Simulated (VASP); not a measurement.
# LaN (P-6m2) in VASP: settings compared, part 3 of 3

VASP 6.6.1. The steps go on from the part before.

## 4. Single point, PBEsol

File INCAR:

```
SYSTEM = LaN
PREC = Accurate
ENCUT = 600
EDIFF = 1E-6
ISMEAR = 0
SIGMA = 0.05
LREAL = .FALSE.
LASPH = .TRUE.
NELM = 200
ALGO = Normal
ISIF = 2
LWAVE = .FALSE.
LCHARG = .FALSE.
GGA = PS
NBANDS = 15
GGA_COMPAT = .FALSE.
LMAXMIX = 6
```

File KPOINTS:

```
Automatic mesh
0
G
  12 12 10
  0 0 0
```

File POSCAR:

```
LaN
1.0
    3.5670322374      0.0000000000      0.0000000000
   -1.7835161187      3.0891405337      0.0000000000
    0.0000000000      0.0000000000      3.2475952311
La N
1 1
Direct
    0.0000000000      0.0000000000      0.0000000000
    0.6666666667      0.3333333333      0.5000000000
```

Potentials or basis: VASP PAW PBE potentials, release 64 (La, N).

Run with:

```console
cat potpaw_PBE.64/La/POTCAR potpaw_PBE.64/N/POTCAR > POTCAR
mpirun -np 1 vasp_std > vasp.out
```

OUTCAR:

```text
SYSTEM = LaN
   PREC = Accurate
   ENCUT = 600
   EDIFF = 1E-6
   ISMEAR = 0
   LREAL = .FALSE.
   LASPH = .TRUE.
   NELM = 200
   ISIF = 2
   GGA = PS

 ion  position               nearest neighbor table
   1  0.000  0.000  0.000-   2 2.62   2 2.62   2 2.62   2 2.62   2 2.62   2 2.62
   2  0.667  0.333  0.500-   1 2.62   1 2.62   1 2.62   1 2.62   1 2.62   1 2.62

  LATTYP: Found a hexagonal cell.
 ALAT       =     3.5670322374
 C/A-ratio  =     0.9104474014

  Lattice vectors:

 A1 = (   3.5670322374,   0.0000000000,   0.0000000000)
 A2 = (  -1.7835161187,   3.0891405337,   0.0000000000)
 A3 = (   0.0000000000,   0.0000000000,   3.2475952311)

Analysis of symmetry for initial positions (statically):
=====================================================================
 Subroutine PRICEL returns:
 Original cell was already a primitive cell.

 Routine SETGRP: Setting up the symmetry group for a
 hexagonal supercell.

 Subroutine GETGRP returns: Found 12 space group operations
 (whereof 12 operations were pure point group operations)
 out of a pool of 24 trial point group operations.

The static configuration has the point symmetry D_3h.

Analysis of symmetry for dynamics (positions and initial velocities):
=====================================================================
 Subroutine PRICEL returns:
 Original cell was already a primitive cell.

 Routine SETGRP: Setting up the symmetry group for a
 hexagonal supercell.

 Subroutine GETGRP returns: Found 12 space group operations
 (whereof 12 operations were pure point group operations)
 out of a pool of 24 trial point group operations.

The dynamic configuration has the point symmetry D_3h.

 Subroutine INISYM returns: Found 12 space group operations
 (whereof 12 operations are pure point group operations),
 and found     1 'primitive' translations

----------------------------------------------------------------------------------------

                                     Primitive cell

  volume of cell :      35.7855

  direct lattice vectors                    reciprocal lattice vectors
     3.567032237  0.000000000  0.000000000     0.280345097  0.161857317  0.000000000
    -1.783516119  3.089140534  0.000000000     0.000000000  0.323714635  0.000000000
     0.000000000  0.000000000  3.247595231     0.000000000  0.000000000  0.307920147

  length of vectors
     3.567032237  3.567032237  3.247595231     0.323714635  0.323714635  0.307920147

  position of ions in fractional coordinates (direct lattice)
     0.000000000  0.000000000  0.000000000
     0.666666667  0.333333333  0.500000000

  ion indices of the primitive-cell ions
   primitive index   ion index
                 1           1
                 2           2

----------------------------------------------------------------------------------------

 KPOINTS: Automatic mesh

Automatic generation of k-mesh.
 Grid dimensions read from file:
 generate k-points for:   12   12   10

 Generating k-lattice:

  Cartesian coordinates                     Fractional coordinates (reciprocal lattice)
     0.023362091  0.013488110  0.000000000     0.083333333 -0.000000000  0.000000000
     0.000000000  0.026976220  0.000000000     0.000000000  0.083333333  0.000000000
[... 41 lines left out ...]
   number of dos      NEDOS =    301   number of ions     NIONS =      2
   total plane-waves  NPLWV =  21952
   dimension x,y,z NGX =    28 NGY =   28 NGZ =   28
   dimension x,y,z NGXF=    56 NGYF=   56 NGZF=   56
   ions per type =               1   1
   NGX,Y,Z   is equivalent  to a cutoff of  13.05, 13.05, 14.33 a.u.
   NGXF,Y,Z  is equivalent  to a cutoff of  26.10, 26.10, 28.67 a.u.
 SYSTEM =  LaN
   PREC   = accura    normal or accurate (medium, high low for compatibility)
   ISTART =      0    job   : 0-new  1-cont  2-samecut
   ICHARG =      2    charge: 1-file 2-atom 10-const
   ISPIN  =      1    spin polarized calculation?
   LNONCOLLINEAR =      F non collinear calculations
   LSORBIT =      F    spin-orbit coupling
   LASPH  =      T    aspherical Exc in radial PAW
   ENCUT  =  600.0 eV  44.10 Ry    6.64 a.u.   7.12  7.12  6.49*2*pi/ulx,y,z
   NELM   =    200;   NELMIN=  2; NELMDL= -5     # of ELM steps
   EDIFF  = 0.1E-05   stopping-criterion for ELM
   LREAL  =      F    real-space projection
   EDIFFG = 0.1E-04   stopping-criterion for IOM
   NSW    =      0    number of steps for IOM
   IBRION =     -1    ionic relax: 0-MD 1-quasi-New 2-CG
   NFREE  =      0    steps in history (QN), initial steepest desc. (CG)
   ISIF   =      2    stress and relaxation
   ISYM   =      2    0-nonsym 1-usesym 2-fastsym
   POTIM  = 0.5000    time-step for ionic-motion
   TEBEG  =    0.0;   TEEND  =   0.0 temperature during run
   PSTRESS=    0.0 pullay stress
   NELECT =      16.0000    total number of electrons
   NUPDOWN=      -1.0000    fix difference up-down
   EMIN   =  10.00;   EMAX   =-10.00  energy-range for DOS
   EFERMI =   0.00;   METHOD = LEGACY
   ISMEAR =     0;   SIGMA  =   0.05  broadening in eV -4-tet -1-fermi 0-gaus
   EFERMI_NEDOS =   21; number of points for ismear=-14 and -15
   IALGO  =     38    algorithm
   IMIX   =      4    mixing-type and parameters
     AMIX     =   0.40;   BMIX     =  1.00
     AMIX_MAG =   1.60;   BMIX_MAG =  1.00
  volume/ion in A,a.u.               =      17.89       120.75
  Fermi-wavevector in a.u.,A,eV,Ry     =   1.251832  2.365619 21.321455  1.567083
  Thomas-Fermi vector in A             =   2.385761
   LORBIT       =      0    0 simple, 1 ext, 2 COOP (PROOUT), +10 PAW based schemes
   GGA     = PS    functional components
   LHFCALC =     F    Hartree Fock is set to
   AEXX    =    0.0000 exact exchange contribution
   IVDW    =     0    specifies the selected vdW correction
   LEPSILON=     F    determine dielectric tensor
   LRPA    =     F    only Hartree local field effects (RPA)
 non-spin polarized calculation
 Gauss-broadening in eV      SIGMA  =   0.05
  energy-cutoff  :      600.00
  volume of cell :       35.79
 maximum number of plane-waves:      1212
   NGX = 15   NGY = 15   NGZ = 13

 number of electron      16.0000003 magnetization

 Free energy of the ion-electron system (eV)
  ---------------------------------------------------
  ext. energy  EPLUGINS =         0.00000000
  ---------------------------------------------------
  free energy    TOTEN  =       -16.22707480 eV

  energy without entropy =      -16.22668318  energy(sigma->0) =      -16.22687899

 E-fermi :   8.6566     XC(G=0): -10.9966

 val. band max:        8.6350835798   @ k =   0.3333   0.2500   0.5000
 cond. band min:       8.6737804253   @ k =   0.3333   0.3333   0.4000
 fundamental gap:      0.0386968455
 Fermi energy:         8.6566337305

 k-point     1 :       0.0000    0.0000    0.0000
  band No.  band energies     occupation
      1     -23.2254      2.00000
      2      -6.1273      2.00000
      3      -6.1273      2.00000
      4      -5.8377      2.00000
      5      -3.6281      2.00000
      6       7.0143      2.00000
      7       7.0143      2.00000
      8       8.2902      2.00000
      9       8.6786      0.53486
     10      10.4166      0.00000
     11      11.8404      0.00000
     12      11.8404      0.00000
     13      12.1708      0.00000
     14      12.1708      0.00000
[... 401 lines left out ...]
      2      -7.9810      2.00000
      3      -6.4362      2.00000
      4      -5.9298      2.00000
      5      -2.3583      2.00000
      6       5.9947      2.00000
      7       7.5335      2.00000
      8       7.8047      2.00000
      9       9.5204      0.00000
     10      11.2269      0.00000
     11      11.7238      0.00000
     12      12.0184      0.00000
     13      12.2101      0.00000
     14      12.3153      0.00000
     15      12.6143      0.00000

 [... further k-points ...]

------------------------ aborting loop because EDIFF is reached ----------------------------------------

  FORCE on cell =-STRESS in cart. coord.  units (eV):
  Direction    XX          YY          ZZ          XY          YZ          ZX
  --------------------------------------------------------------------------------------
  -------------------------------------------------------------------------------------
  Total       -0.9878311     -0.9878311     -1.1629813     -0.0000000      0.0000000      0.0000000
  in kB      -44.2269174    -44.2269174    -52.0686980     -0.0000000      0.0000000      0.0000000
  external PRESSURE =     -46.8408442 kB  Pullay stress =       0.0000000 kB

 VOLUME and BASIS-vectors are now :
 -----------------------------------------------------------------------------
  energy-cutoff  :      600.00
  volume of cell :       35.79
      direct lattice vectors                 reciprocal lattice vectors
     3.567032237  0.000000000  0.000000000     0.280345097  0.161857317  0.000000000
    -1.783516119  3.089140534  0.000000000     0.000000000  0.323714635  0.000000000
     0.000000000  0.000000000  3.247595231     0.000000000  0.000000000  0.307920147

 POSITION                                       TOTAL-FORCE (eV/Angst)
 -----------------------------------------------------------------------------------
      0.00000      0.00000      0.00000        -0.000000      0.000000      0.000000
      1.78352      1.02971      1.62380         0.000000      0.000000      0.000000
 -----------------------------------------------------------------------------------
    total drift:                                0.000000     -0.000000      0.000000

  FREE ENERGIE OF THE ION-ELECTRON SYSTEM (eV)
  ---------------------------------------------------
  free  energy   TOTEN  =       -16.2270747955 eV

  energy  without entropy=      -16.2266831845  energy(sigma->0) =      -16.22687899
```

stdout:

```text
POSCAR found type information on POSCAR LaN
 POSCAR found :  2 types and       2 ions
 scaLAPACK will be used
 -----------------------------------------------------------------------------
|                                                                             |
|                                                                             |
|     You enforced a specific xc type in the INCAR file but a different       |
|     I HOPE YOU KNOW WHAT YOU ARE DOING!                                     |
|                                                                             |
 -----------------------------------------------------------------------------

 LDA part: xc-table for (Slater+PW92), standard interpolation
 POSCAR, INCAR and KPOINTS ok, starting setup
 FFT: planning ... GRIDC
 FFT: planning ... GRID_SOFT
 FFT: planning ... GRID
 WAVECAR not read
 entering main loop
```

Wall time 84 s (1 thread of Intel Xeon (Emerald Rapids), shared host); peak memory 0.24 GiB.

Results:

```
Free energy            : -16.2271 eV
Pressure               : -4.7 GPa
Band gap on the k mesh : zero (bands 8 and 9 overlap by 0.27 eV)
```

Stress tensor (GPa, compression positive):
```
-4.42  0.00  0.00
 0.00 -4.42  0.00
 0.00  0.00 -5.21
```

Caveat: the cell stands under tension; semilocal functionals underestimate gaps, and a narrow one can read as zero; the PAW data sets were made with another functional, which shifts forces and pressure a little; spin-orbit coupling is left out, which moves the levels of the heavy elements.

## 5. The runs side by side

| level | cell | gap on the mesh (eV) | pressure (GPa) |
| --- | --- | --- | --- |
| PBE | a = 3.567, b = 3.567, c = 3.248 Å, angles 90.0, 90.0, 120.0°, 2 atoms | none | -0.2 |
| PBE | a = 3.592, b = 3.592, c = 3.266 Å, angles 90.0, 90.0, 120.0°, 2 atoms | none | -2.3 |
| PBEsol | a = 3.567, b = 3.567, c = 3.248 Å, angles 90.0, 90.0, 120.0°, 2 atoms | none | -4.7 |

Alike in all rows: task single point; potentials or basis VASP PAW PBE potentials, release 64 (La, N); no spin polarisation; k mesh 12 × 12 × 10; cutoff (eV) 600; smearing gaussian 0.05 eV.

Caveats: semilocal functionals underestimate gaps, and a narrow one can read as zero; spin-orbit coupling is left out, which moves the levels of the heavy elements; the cell stands under tension (at least some runs); the PAW data sets were made with another functional, which shifts forces and pressure a little (at least some runs).

Absolute energies hang on the potentials; compare differences alone.

The gap in the log of VASP goes by the Fermi energy; the results here count the filled bands.